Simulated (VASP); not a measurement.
# GePd2 (Fm-3m) in VASP: single point with LDA

Aim: the single point of GePd2 with LDA.

All numbers are computed with VASP 6.6.1; they aren't measurements. Logs are shortened: lines on timing, memory, paths and dates and some standing lists are left out, and cuts for length are marked.

### 1 The cell of the first run

Symmetry: Fm-3m, No. 225, cubic system. The conventional cell has a = 6.232 Å, b = 6.232 Å, c = 6.232 Å, α = 90.00°, β = 90.00°, γ = 90.00°. Ge (site symmetry m-3m) has 8 Pd at 2.70 Å within 3.6 Å. Within 3.6 Å of Pd (site symmetry -43m) lie 4 Ge at 2.70 Å and 6 Pd at 3.12 Å.

### 2 Single point, LDA

Input file INCAR:

```
PREC = Accurate ; ENCUT = 520
EDIFF = 1E-7 ; ISMEAR = 0
SIGMA = 0.1 ; LREAL = False
LASPH = True ; NELM = 60
ALGO = Normal ; ISIF = 2
LWAVE = False ; LCHARG = True
GGA = CA ; LELF = True
LVHAR = True ; NBANDS = 24
```

Input file KPOINTS:

```
regular mesh
0
Gamma
  6 6 6
```

Input file POSCAR:

```
GePd2
1.0
    0.0000000000      3.1160700000      3.1160700000
    3.1160700000      0.0000000000      3.1160700000
    3.1160700000      3.1160700000      0.0000000000
Ge Pd
1 2
Direct
    0.0000000000      0.0000000000      0.0000000000
    0.2500000000      0.2500000000      0.2500000000
    0.7500000000      0.7500000000      0.7500000000
```

Potentials or basis: VASP PAW LDA potentials, release 64 (Ge_d, Pd).

Launch:

```bash
> cat potpaw_LDA.64/Ge_d/POTCAR potpaw_LDA.64/Pd/POTCAR > POTCAR
> mpirun -np 1 vasp_std > vasp.out
```

OUTCAR:

```text
PREC = Accurate
   ENCUT = 520
   EDIFF = 1E-7
   ISMEAR = 0
   LREAL = False
   LASPH = True
   NELM = 60
   ISIF = 2
   GGA = CA

 ion  position               nearest neighbor table
   1  0.000  0.000  0.000-   3 2.70   3 2.70   3 2.70   2 2.70   2 2.70   2 2.70   3 2.70   2 2.70

   2  0.250  0.250  0.250-   1 2.70   1 2.70   1 2.70   1 2.70   3 3.12   3 3.12   3 3.12   3 3.12
                             3 3.12   3 3.12
   3  0.750  0.750  0.750-   1 2.70   1 2.70   1 2.70   1 2.70   2 3.12   2 3.12   2 3.12   2 3.12
                             2 3.12   2 3.12

  LATTYP: Found a face centered cubic cell.
 ALAT       =     6.2321400000

  Lattice vectors:

 A1 = (   0.0000000000,   3.1160700000,   3.1160700000)
 A2 = (   3.1160700000,   0.0000000000,   3.1160700000)
 A3 = (   3.1160700000,   3.1160700000,   0.0000000000)

Analysis of symmetry for initial positions (statically):
=====================================================================
 Subroutine PRICEL returns:
 Original cell was already a primitive cell.

 Routine SETGRP: Setting up the symmetry group for a
 face centered cubic supercell.

 Subroutine GETGRP returns: Found 48 space group operations
 (whereof 48 operations were pure point group operations)
 out of a pool of 48 trial point group operations.

The static configuration has the point symmetry O_h .

Analysis of symmetry for dynamics (positions and initial velocities):
=====================================================================
 Subroutine PRICEL returns:
 Original cell was already a primitive cell.

 Routine SETGRP: Setting up the symmetry group for a
 face centered cubic supercell.

 Subroutine GETGRP returns: Found 48 space group operations
 (whereof 48 operations were pure point group operations)
 out of a pool of 48 trial point group operations.

The dynamic configuration has the point symmetry O_h .

 Subroutine INISYM returns: Found 48 space group operations
 (whereof 48 operations are pure point group operations),
 and found     1 'primitive' translations

----------------------------------------------------------------------------------------

                                     Primitive cell

  volume of cell :      60.5134

  direct lattice vectors                    reciprocal lattice vectors
     0.000000000  3.116070000  3.116070000    -0.160458526  0.160458526  0.160458526
     3.116070000  0.000000000  3.116070000     0.160458526 -0.160458526  0.160458526
     3.116070000  3.116070000  0.000000000     0.160458526  0.160458526 -0.160458526

  length of vectors
     4.406788455  4.406788455  4.406788455     0.277922320  0.277922320  0.277922320

  position of ions in fractional coordinates (direct lattice)
     0.000000000  0.000000000  0.000000000
     0.250000000  0.250000000  0.250000000
     0.750000000  0.750000000  0.750000000

  ion indices of the primitive-cell ions
   primitive index   ion index
                 1           1
                 2           2
                 3           3

----------------------------------------------------------------------------------------

 KPOINTS: regular mesh

Automatic generation of k-mesh.
 Grid dimensions read from file:
 generate k-points for:    6    6    6

 Generating k-lattice:

  Cartesian coordinates                     Fractional coordinates (reciprocal lattice)
    -0.026743088  0.026743088  0.026743088     0.166666667  0.000000000  0.000000000
     0.026743088 -0.026743088  0.026743088     0.000000000  0.166666667  0.000000000
     0.026743088  0.026743088 -0.026743088     0.000000000  0.000000000  0.166666667

  Length of vectors
     0.046320387  0.046320387  0.046320387

  Shift w.r.t. Gamma in fractional coordinates (k-lattice)
     0.000000000  0.000000000  0.000000000

 Subroutine IBZKPT returns following result:
 ===========================================

 Found     16 irreducible k-points:

 Following reciprocal coordinates:
            Coordinates               Weight
  0.000000  0.000000  0.000000      1.000000
  0.166667  0.000000  0.000000      8.000000
  0.333333  0.000000  0.000000      8.000000
  0.500000  0.000000  0.000000      4.000000
  0.166667  0.166667  0.000000      6.000000
  0.333333  0.166667  0.000000     24.000000
[... 8 lines left out ...]
 -0.333333  0.333333  0.166667     24.000000
 -0.333333  0.500000  0.166667     12.000000
   k-points           NKPTS =     16   k-points in BZ     NKDIM =     16   number of bands    NBANDS=     24
   number of dos      NEDOS =    301   number of ions     NIONS =      3
   total plane-waves  NPLWV =  46656
   dimension x,y,z NGX =    36 NGY =   36 NGZ =   36
   dimension x,y,z NGXF=    72 NGYF=   72 NGZF=   72
   ions per type =               1   2
   NGX,Y,Z   is equivalent  to a cutoff of  13.58, 13.58, 13.58 a.u.
   NGXF,Y,Z  is equivalent  to a cutoff of  27.16, 27.16, 27.16 a.u.
 SYSTEM =  unknown system
   PREC   = accura    normal or accurate (medium, high low for compatibility)
   ISTART =      0    job   : 0-new  1-cont  2-samecut
   ICHARG =      2    charge: 1-file 2-atom 10-const
   ISPIN  =      1    spin polarized calculation?
   LNONCOLLINEAR =      F non collinear calculations
   LSORBIT =      F    spin-orbit coupling
   LASPH  =      T    aspherical Exc in radial PAW
   ENCUT  =  520.0 eV  38.22 Ry    6.18 a.u.   8.19  8.19  8.19*2*pi/ulx,y,z
   NELM   =     60;   NELMIN=  2; NELMDL= -5     # of ELM steps
   EDIFF  = 0.1E-06   stopping-criterion for ELM
   LREAL  =      F    real-space projection
   EDIFFG = 0.1E-05   stopping-criterion for IOM
   NSW    =      0    number of steps for IOM
   IBRION =     -1    ionic relax: 0-MD 1-quasi-New 2-CG
   NFREE  =      0    steps in history (QN), initial steepest desc. (CG)
   ISIF   =      2    stress and relaxation
   ISYM   =      2    0-nonsym 1-usesym 2-fastsym
   POTIM  = 0.5000    time-step for ionic-motion
   TEBEG  =    0.0;   TEEND  =   0.0 temperature during run
   PSTRESS=    0.0 pullay stress
   NELECT =      34.0000    total number of electrons
   NUPDOWN=      -1.0000    fix difference up-down
   EMIN   =  10.00;   EMAX   =-10.00  energy-range for DOS
   EFERMI =   0.00;   METHOD = LEGACY
   ISMEAR =     0;   SIGMA  =   0.10  broadening in eV -4-tet -1-fermi 0-gaus
   EFERMI_NEDOS =   21; number of points for ismear=-14 and -15
   IALGO  =     38    algorithm
   IMIX   =      4    mixing-type and parameters
     AMIX     =   0.40;   BMIX     =  1.00
     AMIX_MAG =   1.60;   BMIX_MAG =  1.00
  volume/ion in A,a.u.               =      20.17       136.12
  Fermi-wavevector in a.u.,A,eV,Ry     =   1.350882  2.552796 24.829012  1.824881
  Thomas-Fermi vector in A             =   2.478349
   LORBIT       =      0    0 simple, 1 ext, 2 COOP (PROOUT), +10 PAW based schemes
   GGA     = CA    functional components
   LHFCALC =     F    Hartree Fock is set to
   AEXX    =    0.0000 exact exchange contribution
   IVDW    =     0    specifies the selected vdW correction
   LEPSILON=     F    determine dielectric tensor
   LRPA    =     F    only Hartree local field effects (RPA)
 non-spin polarized calculation
 Gauss-broadening in eV      SIGMA  =   0.10
  energy-cutoff  :      520.00
  volume of cell :       60.51
 maximum number of plane-waves:      1660
 NGX is ok and might be reduce to    36
   NGX = 17   NGY = 17   NGZ = 17

 number of electron      33.9999992 magnetization

 Free energy of the ion-electron system (eV)
  ---------------------------------------------------
  ext. energy  EPLUGINS =         0.00000000
  ---------------------------------------------------
  free energy    TOTEN  =       -18.35960441 eV

  energy without entropy =      -18.34639823  energy(sigma->0) =      -18.35300132

 E-fermi :   5.7808     XC(G=0): -11.3572

 val. band max:        5.7775820547   @ k =   0.3333   0.1667   0.0000
 cond. band min:       5.8388079375   @ k =   0.5000   0.3333   0.0000
 fundamental gap:      0.0612258828
 Fermi energy:         5.7808171740

 k-point     1 :       0.0000    0.0000    0.0000
  band No.  band energies     occupation
      1     -18.9660      2.00000
      2     -18.9660      2.00000
      3     -18.9660      2.00000
      4     -18.9495      2.00000
      5     -18.9495      2.00000
      6      -4.0607      2.00000
[... 16 lines left out ...]
     23      10.8301      0.00000
     24      14.7171      0.00000

 k-point     2 :       0.1667    0.0000    0.0000
  band No.  band energies     occupation
      1     -18.9664      2.00000
      2     -18.9660      2.00000
      3     -18.9660      2.00000
      4     -18.9493      2.00000
      5     -18.9493      2.00000
      6      -3.8499      2.00000
[... 16 lines left out ...]
     23      11.6296      0.00000
     24      15.2310      0.00000

 k-point     3 :       0.3333    0.0000    0.0000
  band No.  band energies     occupation
      1     -18.9671      2.00000
      2     -18.9659      2.00000
      3     -18.9659      2.00000
      4     -18.9490      2.00000
      5     -18.9490      2.00000
      6      -3.3675      2.00000
[... 16 lines left out ...]
     23      12.9806      0.00000
     24      14.8951      0.00000

 k-point     4 :       0.5000    0.0000    0.0000
  band No.  band energies     occupation
      1     -18.9674      2.00000
      2     -18.9659      2.00000
      3     -18.9659      2.00000
      4     -18.9488      2.00000
      5     -18.9488      2.00000
      6      -3.0849      2.00000
[... 16 lines left out ...]
     23      13.6325      0.00000
     24      15.7605      0.00000

 k-point     5 :       0.1667    0.1667    0.0000
  band No.  band energies     occupation
      1     -18.9667      2.00000
      2     -18.9659      2.00000
      3     -18.9659      2.00000
      4     -18.9495      2.00000
      5     -18.9490      2.00000
      6      -3.7808      2.00000
[... 235 lines left out ...]
 k-point    14 :       0.5000    0.3333    0.1667
  band No.  band energies     occupation
      1     -18.9674      2.00000
      2     -18.9662      2.00000
      3     -18.9657      2.00000
      4     -18.9493      2.00000
      5     -18.9484      2.00000
      6      -3.0472      2.00000
[... 16 lines left out ...]
     23      15.1301      0.00000
     24      15.2145      0.00000

 k-point    15 :      -0.3333    0.3333    0.1667
  band No.  band energies     occupation
      1     -18.9671      2.00000
      2     -18.9667      2.00000
      3     -18.9656      2.00000
      4     -18.9491      2.00000
      5     -18.9484      2.00000
      6      -2.8633      2.00000
[... 16 lines left out ...]
     23      14.0643      0.00000
     24      15.5787      0.00000

 k-point    16 :      -0.3333    0.5000    0.1667
  band No.  band energies     occupation
      1     -18.9678      2.00000
      2     -18.9662      2.00000
      3     -18.9654      2.00000
      4     -18.9493      2.00000
      5     -18.9480      2.00000
      6      -2.7836      2.00000
[... 16 lines left out ...]
     23      14.1439      0.00000
     24      17.4585      0.00000

------------------------ aborting loop because EDIFF is reached ----------------------------------------

  FORCE on cell =-STRESS in cart. coord.  units (eV):
  Direction    XX          YY          ZZ          XY          YZ          ZX
  --------------------------------------------------------------------------------------
  -------------------------------------------------------------------------------------
  Total       -8.5309542     -8.5309542     -8.5309542      0.0000000      0.0000000      0.0000000
  in kB     -225.8689762   -225.8689762   -225.8689762      0.0000000      0.0000000      0.0000000
  external PRESSURE =    -225.8689762 kB  Pullay stress =       0.0000000 kB

 VOLUME and BASIS-vectors are now :
 -----------------------------------------------------------------------------
  energy-cutoff  :      520.00
  volume of cell :       60.51
      direct lattice vectors                 reciprocal lattice vectors
     0.000000000  3.116070000  3.116070000    -0.160458526  0.160458526  0.160458526
     3.116070000  0.000000000  3.116070000     0.160458526 -0.160458526  0.160458526
     3.116070000  3.116070000  0.000000000     0.160458526  0.160458526 -0.160458526

 POSITION                                       TOTAL-FORCE (eV/Angst)
 -----------------------------------------------------------------------------------
      0.00000      0.00000      0.00000         0.000000      0.000000     -0.000000
      1.55804      1.55804      1.55804        -0.000000     -0.000000      0.000000
      4.67410      4.67410      4.67410         0.000000      0.000000     -0.000000
 -----------------------------------------------------------------------------------
    total drift:                                0.000000      0.000000      0.000000

  FREE ENERGIE OF THE ION-ELECTRON SYSTEM (eV)
  ---------------------------------------------------
  free  energy   TOTEN  =       -18.3596044150 eV

  energy  without entropy=      -18.3463982347  energy(sigma->0) =      -18.35300132
```

Run time: 36 s. Hardware: 1 thread of AMD EPYC 7R43 (Zen 3), shared host; peak memory 0.15 GiB.

What came out:

```yaml
Free_energy: -18.3596 eV
Pressure: -22.6 GPa
Band_gap_on_the_k_mesh: zero (bands 17 and 18 overlap by 2.31 eV)
```

Levels at points of the mesh, in eV from the Fermi level:
```csv
k point,band 14,band 15,band 16,band 17,band 18,band 19,band 20,band 21
"(0.00, 0.00, 0.00)",-1.71,-1.02,-1.02,1.92,3.81,3.81,3.81,5.05
"(0.50, 0.00, 0.00)",-2.41,-2.41,-2.39,-1.84,2.71,2.71,2.93,6.51
"(0.50, 0.50, 0.00)",-2.30,-1.63,-1.07,-0.40,-0.40,-0.22,3.88,4.13
```
